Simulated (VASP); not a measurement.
Set up this calculation in VASP 6.6.1, as the native input.

| Item | Value |
| --- | --- |
| Task | relaxation of cell and atoms |
| Functional | RPBE |
| Potentials or basis | VASP PAW PBE potentials, release 64 (Ti_sv, Rh_pv, O) |
| Cutoff | 600 eV |
| k mesh | 5 × 5 × 5 |
| Occupations | fermi-dirac, width 0.05 eV |
| Spin | no spin polarisation |
| Further INCAR settings | ALGO = Fast; EDIFF = 1e-06; IBRION = 2; EDIFFG = -0.01; NSW = 60; ISIF = 3 |

The structure of TiRhO3 lies in POSCAR:

```
TiRhO3
1.0
    3.8654600000      0.0000000000      0.0000000000
    0.0000000000      3.8654600000      0.0000000000
    0.0000000000      0.0000000000      3.8654600000
Ti Rh O
1 1 3
Direct
    0.0000000000      0.0000000000      0.0000000000
    0.5000000000      0.5000000000      0.5000000000
    0.0000000000      0.5000000000      0.5000000000
    0.5000000000      0.0000000000      0.5000000000
    0.5000000000      0.5000000000      0.0000000000
```

The cell was built by a generator and needn't be a form met in nature.

These files were run (other wordings do the same):

INCAR

```
SYSTEM = TiRhO3
PREC     = Accurate       ! precision mode
ENCUT    = 600            ! plane-wave cutoff, eV
EDIFF    = 1E-6           ! SCF threshold, eV
ISMEAR   = -1             ! smearing method
SIGMA    = 0.05           ! smearing width, eV
LREAL    = .FALSE.        ! projectors in reciprocal space
LASPH    = .TRUE.         ! aspherical terms in the spheres
NELM     = 100            ! most SCF steps
ALGO     = Fast           ! electronic algorithm
ISIF     = 3              ! what is computed and relaxed
LWAVE    = .FALSE.        ! write WAVECAR
LCHARG   = .FALSE.        ! write CHGCAR
GGA      = RP             ! functional
IBRION   = 2              ! ionic algorithm
NSW      = 60             ! ionic steps
EDIFFG   = -0.01          ! ionic threshold
```

KPOINTS

```
regular mesh
0
G
  5 5 5
  0 0 0
```

Potentials or basis: VASP PAW PBE potentials, release 64 (Ti_sv, Rh_pv, O).

Command:

```bash
$ cat potpaw_PBE.64/Ti_sv/POTCAR potpaw_PBE.64/Rh_pv/POTCAR potpaw_PBE.64/O/POTCAR > POTCAR
$ mpirun -np 1 vasp_std > vasp.out
```

It gave:

```
Relaxed volume                         : 11.73 Å³/atom
Relaxed cell                           : a = 3.886 Å, b = 3.886 Å, c = 3.886 Å, α = 90.00°, β = 90.00°, γ = 90.00°
Space group after relaxing (to 0.05 Å) : Pm-3m (No. 221)
Energy gained by relaxing              : 1.6 meV/atom
Ionic steps                            : 3
Pressure after relaxing                : 0.0 GPa
Band gap on the k mesh                 : none (metal or under the smearing width)
```

Caveat: the PAW data sets were made with another functional, which shifts forces and pressure a little; an odd number of electrons without spin polarisation forces a metal; a magnetic or distorted state may lie lower; semilocal functionals often make such compounds metallic where correlation or magnetic order opens a gap, which also shifts bond lengths.

It took 83 s on 1 thread of Intel(R) Xeon(R) Platinum 8488C (Sapphire Rapids), with other jobs on the host, peak memory 0.19 GiB.
